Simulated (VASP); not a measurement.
Data:

```
CELL_PARAMETERS angstrom
      2.26938    -3.93069     0.00000
      2.26938     3.93069     0.00000
      0.00000     0.00000     7.03208
ATOMIC_POSITIONS crystal
  Pb 0.00000 0.00000 0.00000
  I  0.33333 0.66667 0.26557
  I  0.66667 0.33333 0.73443
```

Level of theory: PBEsol GGA, VASP's PBE PAW potentials (set 64) (plane waves; VASP). Settings: 480 eV cut-off, 8×8×6 Γ-centred mesh, Gaussian smearing of 0.050 eV, potentials Pb_d I.

Without a dispersion term in the relaxation, distances and binding between the weakly bound layers, chains or molecules are unreliable, and so is what depends on them.

Each row applies one change to this cell, which was relaxed at other settings and keeps the small stress of the first row; at a fixed cut-off the stress holds a Pulay part, so it need not integrate to ΔE exactly. Stress is in GPa, positive when the cell is compressed.

```csv
change,ΔE (meV/atom),σxx,σyy,σzz,"largest shear component, with its sign (GPa)"
none,0.0,-0.02,-0.02,-0.02,0.00
shear strain γ_xy = -1.5 % with the ions relaxed,0.2,0.05,0.06,0.08,0.13
shear strain γ_xy = +2.0 % with the ions relaxed,0.4,0.05,0.06,0.08,-0.17
shear strain γ_xy = -2.0 % with the ions relaxed,0.4,0.05,0.06,0.08,0.17
shear strain γ_xy = +2.5 % with the ions relaxed,0.6,0.05,0.06,0.08,-0.21
shear strain γ_xy = -2.5 % with the ions relaxed,0.6,0.05,0.06,0.08,0.21
```

The normal stresses differ from the first row by about the same amount at every shear, whereas a true response would grow as γ². This is an offset between the unsheared run (ions held fixed) and the sheared ones (ions relaxed), not an effect of the shear. Failed runs are left out.

The compound is PbI2 in the 1T layered structure.
